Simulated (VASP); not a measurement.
The input files of a VASP run:

### INCAR
```
SYSTEM = Li2Se
PREC = Accurate
ENCUT = 520
EDIFF = 1E-6
NELM = 100
ALGO = Normal
LREAL = .FALSE.
LASPH = .TRUE.
ISMEAR = 0
SIGMA = 0.05
GGA = PE
LMAXMIX = 4
LWAVE = .FALSE.
LCHARG = .FALSE.
ISIF = 2
IBRION = 2
NSW = 2
EDIFFG = -0.01
```

File KPOINTS:
```
Automatic mesh
0
Gamma
5 5 5
0 0 0
```

**POSCAR**
```
Li2Se
1
    0.0000000000     3.0600000000     3.0600000000
    3.0600000000     0.0000000000     3.0600000000
    3.0600000000     3.0600000000     0.0000000000
Li Se
2 1
Direct
  0.2385620915   0.2614379085   0.2777777778
  0.7500000000   0.7500000000   0.7500000000
  0.0000000000   0.0000000000   0.0000000000
```

POTCAR, in this order: Li_sv Se (PBE.64 set). Program: vasp_std.

What VASP printed:

**standard output**
```
 POSCAR found type information on POSCAR LiSe
 POSCAR found :  2 types and       3 ions
 Reading from existing POTCAR
 Reading from existing POTCAR
 LDA part: xc-table for (Slater+PW92), standard interpolation
 POSCAR, INCAR and KPOINTS ok, starting setup
 WAVECAR not read
 entering main loop
       N       E                     dE             d eps       ncg     rms          rms(c)
DAV:   1     0.370893568451E+02    0.37089E+02   -0.57218E+03  1260   0.115E+03
DAV:   2    -0.495464132448E+01   -0.42044E+02   -0.39992E+02  1524   0.188E+02
DAV:   3    -0.110654436588E+02   -0.61108E+01   -0.60974E+01  2332   0.537E+01
DAV:   4    -0.112867694761E+02   -0.22133E+00   -0.22114E+00  1734   0.123E+01
DAV:   5    -0.112919696161E+02   -0.52001E-02   -0.51998E-02  2012   0.164E+00    0.272E+00
DAV:   6    -0.111031534860E+02    0.18882E+00   -0.35025E-01  1378   0.260E+00    0.168E+00
DAV:   7    -0.110892279005E+02    0.13926E-01   -0.16332E-01  1666   0.193E+00    0.728E-01
DAV:   8    -0.110979958910E+02   -0.87680E-02   -0.23668E-02  1580   0.105E+00    0.206E-01
DAV:   9    -0.110981024597E+02   -0.10657E-03   -0.17468E-03  1730   0.239E-01    0.956E-02
DAV:  10    -0.110984848719E+02   -0.38241E-03   -0.70385E-04  1386   0.158E-01    0.389E-02
DAV:  11    -0.110984893714E+02   -0.44996E-05   -0.60119E-05  1782   0.491E-02    0.137E-02
DAV:  12    -0.110984920877E+02   -0.27162E-05   -0.14135E-05  1390   0.231E-02    0.956E-04
DAV:  13    -0.110984921042E+02   -0.16549E-07   -0.22681E-07  1390   0.388E-03
   1 F= -.11098492E+02 E0= -.11098492E+02  d E =-.110985E+02
 curvature:   0.00 expect dE= 0.000E+00 dE for cont linesearch  0.000E+00
 trial: gam= 0.00000 g(F)=  0.485E-02 g(S)=  0.000E+00 ort = 0.000E+00 (trialstep = 0.100E+01)
 search vector abs. value=  0.485E-02
 bond charge predicted
       N       E                     dE             d eps       ncg     rms          rms(c)
DAV:   1    -0.111023101510E+02   -0.38181E-02   -0.73564E-01  1264   0.910E+00    0.833E-02
DAV:   2    -0.111029602825E+02   -0.65013E-03   -0.67792E-03  1512   0.799E-01    0.335E-02
DAV:   3    -0.111029500428E+02    0.10240E-04   -0.17492E-04  2106   0.107E-01    0.215E-02
DAV:   4    -0.111029451047E+02    0.49381E-05   -0.33525E-05  1548   0.402E-02    0.633E-03
DAV:   5    -0.111029457765E+02   -0.67179E-06   -0.32255E-06  1584   0.133E-02
   2 F= -.11102946E+02 E0= -.11102946E+02  d E =-.445367E-02
 ZBRENT: can't locate minimum, use default step
 trial-energy change:   -0.004454  1 .order   -0.004453   -0.004853   -0.004053
 step:   4.0000(harm=  6.0657)  dis= 0.03012  next Energy=   -11.113211 (dE=-0.147E-01)
```

### OUTCAR
```
------------------------ aborting loop because EDIFF is reached ----------------------------------------
  FORCE on cell =-STRESS in cart. coord.  units (eV):
  Direction    XX          YY          ZZ          XY          YZ          ZX
  --------------------------------------------------------------------------------------
  Total       -0.5732740     -0.5870042     -0.5896903      0.0130562     -0.0642785     -0.0270843
  in kB      -16.0279723    -16.4118498    -16.4869485      0.3650326     -1.7971398     -0.7572399
  external PRESSURE =     -16.3089235 kB  Pullay stress =       0.0000000 kB
  volume of cell :       57.31
      direct lattice vectors                 reciprocal lattice vectors
     0.000000000  3.060000000  3.060000000    -0.163398693  0.163398693  0.163398693
     3.060000000  0.000000000  3.060000000     0.163398693 -0.163398693  0.163398693
     3.060000000  3.060000000  0.000000000     0.163398693  0.163398693 -0.163398693
 POSITION                                       TOTAL-FORCE (eV/Angst)
 -----------------------------------------------------------------------------------
      1.63881      1.57526      1.53133        -0.197067     -0.081759      0.015015
      4.59366      4.59148      4.59000         0.071421      0.029374     -0.000944
      0.00753      3.06326      3.05867         0.125645      0.052385     -0.014071
 -----------------------------------------------------------------------------------
    total drift:                               -0.000104      0.000072      0.000017
  FREE ENERGIE OF THE ION-ELECTRON SYSTEM (eV)
  ---------------------------------------------------
  free  energy   TOTEN  =       -11.1029457765 eV

  energy  without entropy=      -11.1029457765  energy(sigma->0) =      -11.10294578
```
(Selected blocks of OUTCAR.)

### Question
From input and log, find the fault in this run and mend it.

### Answer
The cause: NSW is too small for the relaxation to finish. The run did not converge; its last values are not results. Against the sound run, the energy per atom (σ→0) rises by 0.004 eV/atom; the pressure increases by 0.08 GPa; the largest force goes up by 0.205 eV/Å; the band gap falls by 0.07 eV. To mend it, set NSW = 40.

The mended run (PBE GGA, plane waves, VASP's PBE PAW potentials (set 64)) converges, and its OSZICAR ends with
```
   7 F= -.11114758E+02 E0= -.11114758E+02  d E =-.959058E-03
```

The compound is Li2Se in the antifluorite structure. In the starting cell atoms are displaced from their ideal sites.
